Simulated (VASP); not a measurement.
OSZICAR of a VASP run on BaTiO3:

OSZICAR:
```
...
RMM:   2    -0.310150869579E+03   -0.37373E-02   -0.39287E-02   309   0.562E-01    0.637E-02
RMM:   3    -0.310151724791E+03   -0.85521E-03   -0.89458E-03   329   0.202E-01    0.464E-02
RMM:   4    -0.310151827047E+03   -0.10226E-03   -0.15203E-03   365   0.775E-02    0.416E-02
RMM:   5    -0.310151826391E+03    0.65540E-06   -0.23969E-04   333   0.310E-02    0.239E-02
RMM:   6    -0.310151826940E+03   -0.54851E-06   -0.50349E-05   224   0.138E-02
    187 T=   763. E= -.30650870E+03 F= -.31015183E+03 E0= -.31015183E+03  EK= 0.38482E+01 SP= -.26E+00 SK= 0.52E-01
       N       E                     dE             d eps       ncg     rms          rms(c)
DAV:   1    -0.310229417850E+03   -0.77591E-01   -0.14498E-02   486   0.374E+00    0.928E-02
RMM:   2    -0.310232319269E+03   -0.29014E-02   -0.30589E-02   308   0.527E-01    0.672E-02
RMM:   3    -0.310232748757E+03   -0.42949E-03   -0.46210E-03   318   0.173E-01    0.502E-02
RMM:   4    -0.310232822317E+03   -0.73561E-04   -0.10948E-03   380   0.680E-02    0.454E-02
RMM:   5    -0.310232812149E+03    0.10169E-04   -0.18922E-04   333   0.291E-02    0.268E-02
RMM:   6    -0.310232811457E+03    0.69146E-06   -0.51581E-05   245   0.146E-02
    188 T=   799. E= -.30650908E+03 F= -.31023281E+03 E0= -.31023281E+03  EK= 0.40292E+01 SP= -.36E+00 SK= 0.54E-01
       N       E                     dE             d eps       ncg     rms          rms(c)
DAV:   1    -0.310323047465E+03   -0.90235E-01   -0.11014E-02   532   0.382E+00    0.107E-01
RMM:   2    -0.310325883435E+03   -0.28360E-02   -0.30875E-02   308   0.522E-01    0.787E-02
RMM:   3    -0.310326211470E+03   -0.32804E-03   -0.38842E-03   318   0.162E-01    0.524E-02
RMM:   4    -0.310326265315E+03   -0.53845E-04   -0.93088E-04   376   0.625E-02    0.474E-02
RMM:   5    -0.310326248509E+03    0.16806E-04   -0.16272E-04   337   0.268E-02    0.260E-02
RMM:   6    -0.310326249498E+03   -0.98882E-06   -0.59811E-05   254   0.142E-02
    189 T=   838. E= -.30650980E+03 F= -.31032625E+03 E0= -.31032625E+03  EK= 0.42270E+01 SP= -.46E+00 SK= 0.51E-01
       N       E                     dE             d eps       ncg     rms          rms(c)
DAV:   1    -0.310418946466E+03   -0.92698E-01   -0.12827E-02   496   0.391E+00    0.102E-01
RMM:   2    -0.310422379924E+03   -0.34335E-02   -0.36282E-02   308   0.566E-01    0.873E-02
RMM:   3    -0.310422938600E+03   -0.55868E-03   -0.62166E-03   321   0.187E-01    0.625E-02
RMM:   4    -0.310423016345E+03   -0.77744E-04   -0.13326E-03   365   0.719E-02    0.576E-02
RMM:   5    -0.310422996420E+03    0.19925E-04   -0.22253E-04   341   0.325E-02    0.323E-02
RMM:   6    -0.310422996884E+03   -0.46406E-06   -0.73918E-05   274   0.168E-02
    190 T=   878. E= -.30651076E+03 F= -.31042300E+03 E0= -.31042299E+03  EK= 0.44275E+01 SP= -.56E+00 SK= 0.44E-01
       N       E                     dE             d eps       ncg     rms          rms(c)
DAV:   1    -0.310506268867E+03   -0.83272E-01   -0.36795E-02   528   0.402E+00    0.122E-01
RMM:   2    -0.310510406591E+03   -0.41377E-02   -0.44094E-02   308   0.622E-01    0.889E-02
RMM:   3    -0.310511163206E+03   -0.75662E-03   -0.83799E-03   327   0.212E-01    0.578E-02
RMM:   4    -0.310511251444E+03   -0.88237E-04   -0.15236E-03   379   0.779E-02    0.506E-02
RMM:   5    -0.310511245916E+03    0.55275E-05   -0.25180E-04   360   0.332E-02    0.277E-02
RMM:   6    -0.310511249502E+03   -0.35854E-05   -0.72139E-05   266   0.159E-02
    191 T=   915. E= -.30651172E+03 F= -.31051125E+03 E0= -.31051125E+03  EK= 0.46129E+01 SP= -.65E+00 SK= 0.33E-01
       N       E                     dE             d eps       ncg     rms          rms(c)
DAV:   1    -0.310573948536E+03   -0.62703E-01   -0.35082E-02   488   0.411E+00    0.113E-01
RMM:   2    -0.310578147015E+03   -0.41985E-02   -0.44312E-02   308   0.632E-01    0.750E-02
RMM:   3    -0.310578793367E+03   -0.64635E-03   -0.72035E-03   329   0.210E-01    0.622E-02
RMM:   4    -0.310578877092E+03   -0.83725E-04   -0.14598E-03   380   0.766E-02    0.536E-02
RMM:   5    -0.310578858176E+03    0.18916E-04   -0.23113E-04   355   0.326E-02    0.318E-02
RMM:   6    -0.310578858441E+03   -0.26546E-06   -0.63764E-05   268   0.160E-02
    192 T=   945. E= -.30651266E+03 F= -.31057886E+03 E0= -.31057886E+03  EK= 0.47645E+01 SP= -.72E+00 SK= 0.21E-01
       N       E                     dE             d eps       ncg     rms          rms(c)
DAV:   1    -0.310611391578E+03   -0.32533E-01   -0.20504E-02   502   0.414E+00    0.117E-01
RMM:   2    -0.310615636745E+03   -0.42452E-02   -0.44899E-02   308   0.633E-01    0.726E-02
RMM:   3    -0.310616212687E+03   -0.57594E-03   -0.64611E-03   324   0.209E-01    0.571E-02
RMM:   4    -0.310616309483E+03   -0.96795E-04   -0.15037E-03   363   0.806E-02    0.461E-02
RMM:   5    -0.310616299782E+03    0.97002E-05   -0.22664E-04   344   0.336E-02    0.256E-02
RMM:   6    -0.310616301093E+03   -0.13105E-05   -0.50869E-05   233   0.153E-02
    193 T=   965. E= -.30651336E+03 F= -.31061630E+03 E0= -.31061630E+03  EK= 0.48665E+01 SP= -.77E+00 SK= 0.99E-02
       N       E                     dE             d eps       ncg     rms          rms(c)
DAV:   1    -0.310613618743E+03    0.26810E-02   -0.19754E-02   496   0.413E+00    0.124E-01
RMM:   2    -0.310618187430E+03   -0.45687E-02   -0.48450E-02   308   0.670E-01    0.737E-02
RMM:   3    -0.310618801895E+03   -0.61447E-03   -0.68966E-03   325   0.221E-01    0.611E-02
RMM:   4    -0.310618909100E+03   -0.10721E-03   -0.16646E-03   380   0.840E-02    0.517E-02
RMM:   5    -0.310618887281E+03    0.21819E-04   -0.25099E-04   355   0.345E-02    0.294E-02
RMM:   6    -0.310618888243E+03   -0.96180E-06   -0.71950E-05   286   0.169E-02
    194 T=   974. E= -.30651364E+03 F= -.31061889E+03 E0= -.31061889E+03  EK= 0.49096E+01 SP= -.81E+00 SK= 0.26E-02
       N       E                     dE             d eps       ncg     rms          rms(c)
DAV:   1    -0.310582372032E+03    0.36515E-01   -0.20554E-02   454   0.413E+00    0.123E-01
RMM:   2    -0.310587283944E+03   -0.49119E-02   -0.51565E-02   308   0.692E-01    0.741E-02
RMM:   3    -0.310588038525E+03   -0.75458E-03   -0.82976E-03   331   0.229E-01    0.609E-02
RMM:   4    -0.310588152138E+03   -0.11361E-03   -0.17081E-03   379   0.845E-02    0.516E-02
RMM:   5    -0.310588130303E+03    0.21835E-04   -0.24541E-04   358   0.339E-02    0.310E-02
RMM:   6    -0.310588131087E+03   -0.78358E-06   -0.83427E-05   290   0.176E-02
    195 T=   971. E= -.30651330E+03 F= -.31058813E+03 E0= -.31058813E+03  EK= 0.48934E+01 SP= -.82E+00 SK= 0.19E-05
       N       E                     dE             d eps       ncg     rms          rms(c)
DAV:   1    -0.310527291870E+03    0.60838E-01   -0.14734E-02   544   0.413E+00    0.129E-01
RMM:   2    -0.310532069927E+03   -0.47781E-02   -0.50755E-02   308   0.685E-01    0.794E-02
RMM:   3    -0.310532620877E+03   -0.55095E-03   -0.64044E-03   317   0.226E-01    0.613E-02
RMM:   4    -0.310532775898E+03   -0.15502E-03   -0.20059E-03   366   0.926E-02    0.534E-02
RMM:   5    -0.310532754378E+03    0.21520E-04   -0.32088E-04   354   0.393E-02    0.283E-02
RMM:   6    -0.310532756734E+03   -0.23561E-05   -0.79577E-05   284   0.167E-02
    196 T=   957. E= -.30651256E+03 F= -.31053276E+03 E0= -.31053276E+03  EK= 0.48269E+01 SP= -.81E+00 SK= 0.21E-02
       N       E                     dE             d eps       ncg     rms          rms(c)
DAV:   1    -0.310461567349E+03    0.71187E-01   -0.17318E-02   512   0.404E+00    0.118E-01
RMM:   2    -0.310466277689E+03   -0.47103E-02   -0.49429E-02   308   0.681E-01    0.921E-02
RMM:   3    -0.310466795848E+03   -0.51816E-03   -0.59041E-03   317   0.215E-01    0.586E-02
RMM:   4    -0.310466917695E+03   -0.12185E-03   -0.17114E-03   378   0.873E-02    0.565E-02
RMM:   5    -0.310466899380E+03    0.18315E-04   -0.25976E-04   359   0.345E-02    0.296E-02
RMM:   6    -0.310466900545E+03   -0.11648E-05   -0.68510E-05   269   0.154E-02
    197 T=   938. E= -.30651155E+03 F= -.31046690E+03 E0= -.31046690E+03  EK= 0.47266E+01 SP= -.78E+00 SK= 0.77E-02
       N       E                     dE             d eps       ncg     rms          rms(c)
DAV:   1    -0.310402375671E+03    0.64524E-01   -0.17536E-02   494   0.396E+00    0.122E-01
RMM:   2    -0.310406863126E+03   -0.44875E-02   -0.47304E-02   308   0.664E-01    0.752E-02
RMM:   3    -0.310407285951E+03   -0.42283E-03   -0.49840E-03   316   0.204E-01    0.553E-02
RMM:   4    -0.310407387523E+03   -0.10157E-03   -0.13933E-03   380   0.812E-02    0.474E-02
RMM:   5    -0.310407374123E+03    0.13400E-04   -0.20712E-04   347   0.310E-02    0.253E-02
RMM:   6    -0.310407374394E+03   -0.27099E-06   -0.60395E-05   259   0.148E-02
    198 T=   915. E= -.30651073E+03 F= -.31040737E+03 E0= -.31040737E+03  EK= 0.46130E+01 SP= -.73E+00 SK= 0.15E-01
       N       E                     dE             d eps       ncg     rms          rms(c)
DAV:   1    -0.310362775657E+03    0.44598E-01   -0.13128E-02   510   0.393E+00    0.118E-01
RMM:   2    -0.310366923647E+03   -0.41480E-02   -0.43851E-02   308   0.647E-01    0.809E-02
RMM:   3    -0.310367258963E+03   -0.33532E-03   -0.41730E-03   314   0.195E-01    0.503E-02
RMM:   4    -0.310367349090E+03   -0.90127E-04   -0.12048E-03   377   0.788E-02    0.456E-02
RMM:   5    -0.310367338962E+03    0.10128E-04   -0.21109E-04   352   0.310E-02    0.258E-02
RMM:   6    -0.310367337331E+03    0.16315E-05   -0.55649E-05   245   0.148E-02
    199 T=   893. E= -.30651033E+03 F= -.31036734E+03 E0= -.31036734E+03  EK= 0.45032E+01 SP= -.67E+00 SK= 0.24E-01
       N       E                     dE             d eps       ncg     rms          rms(c)
DAV:   1    -0.310347874672E+03    0.19464E-01   -0.12227E-02   446   0.392E+00    0.112E-01
RMM:   2    -0.310352004878E+03   -0.41302E-02   -0.43583E-02   307   0.652E-01    0.797E-02
RMM:   3    -0.310352349336E+03   -0.34446E-03   -0.43187E-03   310   0.206E-01    0.508E-02
RMM:   4    -0.310352456978E+03   -0.10764E-03   -0.13476E-03   377   0.843E-02    0.461E-02
RMM:   5    -0.310352445931E+03    0.11047E-04   -0.21965E-04   341   0.322E-02    0.266E-02
RMM:   6    -0.310352445802E+03    0.12863E-06   -0.73594E-05   264   0.159E-02
    200 T=   874. E= -.30651063E+03 F= -.31035245E+03 E0= -.31035245E+03  EK= 0.44062E+01 SP= -.60E+00 SK= 0.32E-01
```

### Question
Which electronic solver shows in the log?

### Answer
Each ionic step shown in full opens with one blocked Davidson iteration (DAV) and goes on with RMM-DIIS (RMM). The INCAR had ALGO = Fast.

### Question
Can the final energy be trusted as converged?

### Answer
Only as the electronic energy of one snapshot. This is molecular dynamics at 800 K, and the last step's electronic loop met EDIFF = 1E-5 well within NELM = 100. The energy still swings from step to step, so the last one is neither a relaxed energy nor a thermal average. The run used the Γ point alone, and convergence with k-points wasn't tested (PBE GGA, plane waves, VASP's PBE PAW potentials (set 64)).

The cell is a supercell, built from BaTiO3 (cubic perovskite, the ideal cubic form; the compound distorts at low or room temperature). Its lattice is the typed one, not relaxed at this level.
